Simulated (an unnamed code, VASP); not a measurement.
# Cross-check of Al18Ge24O35 (amorphous Al2O3 against Ge(100), 7.6 A) between VASP and the unnamed code, part 2 of 2

One calculation is typed for both programs; each brings its own data sets. How far apart do they land? Of the first pair: The structure shown is the start of the unnamed-code relaxation below; VASP solves that cell, so the two are compared at the walk's first step.

VASP 6.6.1 and the unnamed code.

So far: The structure; the unnamed code: relaxation, PBE; VASP: single point, PBE, start cell, pair 1.

### Step 3. VASP: single point, PBE, start cell, pair 1 (continued)

Level of this step: PBE; plane waves and PAW (Ge_d, Al, O) (VASP).

Numbers of over 12 decimals in the logs are rounded to 6 here.

OUTCAR, selected parts (step 3):

```text
  FREE ENERGIE OF THE ION-ELECTRON SYSTEM (eV)
  ---------------------------------------------------
  free  energy   TOTEN  =      -978.9948129792 eV

  energy  without entropy=     -978.9391875088  energy(sigma->0) =     -978.96700024
```

The run ends at a pressure of 0.84 GPa, with forces up to 1.4 eV/Å.

### Step 4. Side by side

Known differences besides the potentials themselves: the cutoff is 420 eV in the unnamed code and 520 eV in VASP (PREC = Accurate, projectors in real space). Total energies have different zeros and are not compared.

Forces on 9 of the 154 atoms, those with the largest forces and the largest differences (eV/Å; atoms numbered as in POSCAR):

```tsv
atom	unnamed code x, y, z	VASP x, y, z
Ge22	0.355, 0.007, 0.841	0.325, 0.000, 0.813
Ge23	-0.970, -0.304, 1.038	-0.947, -0.285, 0.985
Ge35	0.504, 0.623, 0.154	0.502, 0.639, 0.133
Ge44	0.356, -0.221, -0.596	0.348, -0.215, -0.533
Ge46	0.117, 0.124, 0.824	0.120, 0.134, 0.811
Ge47	0.122, -0.133, 0.316	0.122, -0.129, 0.256
O85	-0.624, -0.009, 0.580	-0.611, -0.029, 0.558
O141	0.485, 0.053, -0.601	0.478, 0.060, -0.576
O144	0.044, 0.793, -0.398	0.062, 0.774, -0.387
```

The forces differ by 12 meV/Å r.m.s., which is 5.0 % of the r.m.s. force of 0.235 eV/Å (both taken over all components).

### Step 5. The unnamed code: relaxation, PBE

This run makes the geometry at which the two programs are then compared. The cell compared in this pair holds 2295.02 Å³, against 2290.68 Å³ for the pair before.

The structure compared here is the end of the unnamed-code relaxation.

This is the run of step 2 again, met here at its other cell.

### Step 6. VASP: single point, PBE, cell relaxed in part, pair 2

The same cell, functional, mesh and smearing now go to VASP, with its own data sets.

The input, INCAR:

```
SYSTEM = Al18Ge24O35
PREC = Accurate
ENCUT = 600
EDIFF = 1E-06
NELM = 120
ISMEAR = -1
SIGMA = 0.025
LREAL = Auto
ALGO = Normal
GGA = PE
NBANDS = 707
LORBIT = 11
LWAVE = .FALSE.
LCHARG = .FALSE.
ISIF = 2
LASPH = .TRUE.
GGA_COMPAT = .FALSE.
EFERMI = MIDGAP
```

The input, POSCAR:

```
Al18Ge24O35
1.0
   11.4400000000      0.0000000000      0.0000000000
    0.0000000000     11.4400000000      0.0000000000
    0.0000000000      0.0000000000     17.5361250000
Ge Al O
48 36 70
Direct
    0.0013800000      0.9959600000      0.2959300000
    0.1233800000      0.0976100000      0.0463700000
    0.0070600000      0.2479400000      0.1222000000
    0.1364000000      0.3698200000      0.2037500000
    0.2675200000      0.9920400000      0.1260000000
    0.3818000000      0.1235000000      0.2089000000
    0.2443500000      0.2333100000      0.2959000000
    0.4357000000      0.3883400000      0.0494700000
    0.1217300000      0.1055000000      0.3880900000
    0.9801100000      0.2298100000      0.4629400000
    0.2299900000      0.9480800000      0.4631200000
    0.3780400000      0.3574900000      0.3725200000
    0.0156700000      0.4945100000      0.2961400000
    0.1476800000      0.6549900000      0.0406200000
    0.0152500000      0.7542000000      0.1373200000
    0.1388200000      0.8800500000      0.2140700000
    0.2658100000      0.4981400000      0.1151000000
    0.3703500000      0.6194300000      0.2131600000
    0.2472600000      0.7422000000      0.2977100000
    0.3773400000      0.8548100000      0.0416500000
    0.1385100000      0.6117900000      0.3833600000
    0.0039200000      0.7439100000      0.4775200000
    0.2420300000      0.4130400000      0.4807300000
    0.3721400000      0.8718300000      0.3706500000
    0.5003100000      0.9974100000      0.2932600000
    0.6609100000      0.1562000000      0.0465900000
    0.5194500000      0.2523400000      0.1386200000
    0.6397300000      0.3865000000      0.2180100000
    0.7534800000      0.0071500000      0.1328600000
    0.8854200000      0.1278300000      0.2103100000
[... 118 atom lines left out ...]
    0.7594100000      0.2750700000      0.0028300000
    0.6375500000      0.1036100000      0.9474000000
    0.2362600000      0.2635900000      0.5314000000
    0.8438700000      0.8688400000      0.7929300000
    0.9687400000      0.8774900000      0.5282400000
    0.3754300000      0.3292800000      0.7922300000
```

The input, KPOINTS:

```
Automatic mesh
0
Gamma
1 1 1
0 0 0
```

The projector-augmented-wave data sets are Ge_d, Al and O (PBE family, release 64).

On the command line:

```sh
$ export OMP_NUM_THREADS=3
$ mpirun -np 1 vasp_gam
```

The log of the run:

```text
[... set-up lines as in an earlier step ...]
 entering main loop
       N       E                     dE             d eps       ncg     rms          rms(c)
DAV:   1     0.407133864701E+05    0.40713E+05   -0.39460E+05  1574   0.472E+03
DAV:   2     0.897939453504E+04   -0.31734E+05   -0.30331E+05  1414   0.127E+03
DAV:   3     0.622837522463E+03   -0.83566E+04   -0.79043E+04  1454   0.401E+02
DAV:   4    -0.974149327219E+03   -0.15970E+04   -0.15227E+04  1673   0.174E+02
[...]
DAV:  20    -0.981903546263E+03   -0.11245E-05   -0.26230E-05  1740   0.230E-02    0.667E-03
DAV:  21    -0.981903547382E+03   -0.11187E-05   -0.12789E-05  1460   0.965E-03    0.440E-03
DAV:  22    -0.981903547592E+03   -0.20961E-06   -0.57647E-06  1364   0.749E-03
   1 F= -.98190355E+03 E0= -.98190288E+03  d E =-.133258E-02
```

Parts of OUTCAR (step 6):

```text
  FREE ENERGIE OF THE ION-ELECTRON SYSTEM (eV)
  ---------------------------------------------------
  free  energy   TOTEN  =      -981.9035475915 eV

  energy  without entropy=     -981.9022150145  energy(sigma->0) =     -981.90288130

[... 2 further parts left out ...]
[key lines of the parts left out:]
E-fermi :   4.7548
```

The run ends at a pressure of 0.66 GPa, with forces up to 0.11 eV/Å.

### Step 7. Comparison

What differs besides the data sets and the points named for the pairs above, as far as they apply: the cutoff is 420 eV in the unnamed code and 600 eV in VASP (PREC = Accurate, projectors in real space). Total energies have different zeros and are not compared.

The two programs side by side:

```tsv
quantity	unnamed code	VASP	difference
pressure (GPa)	0.85	0.66	+0.19
gap on the k mesh (eV)	0.316	0.315	+0.001
```

The largest component of a force difference here is 51 meV/Å. A gap on the mesh is an upper bound, since the band edges may lie between its points.

### Step 8. What came out

| Property | Result |
| --- | --- |
| r.m.s. force difference (single point, PBE, start cell, pair 1) | 5.0 % of the r.m.s. force |
| difference in gap on the k mesh (single point, PBE, cell relaxed in part, pair 2) | 6.2e-4 eV |
| r.m.s. force difference (single point, PBE, cell relaxed in part, pair 2) | 11 meV/Å |

**Reading.** The r.m.s. force difference is 5.0 % of the r.m.s. force (single point, PBE, start cell, pair 1), beyond the 3 % picked in this series as the mark of a large difference. How closely two codes agree says nothing of how well the functional describes the real material.

[Lines on the potential files, build, host, timing and source positions are cut from VASP's logs without a mark.]

[Logs are printed without paths, hosts, clocks, repeated set-up lines and the standing remarks that a program may print on its own settings, such as how far it seeks lower states.]

[Hosts, paths, dates, database ids (printed as entryN), source tags and the programs' standing remarks are cut or masked in the printed files.]

[VASP runs that did not converge can be left out without a line of their own.]
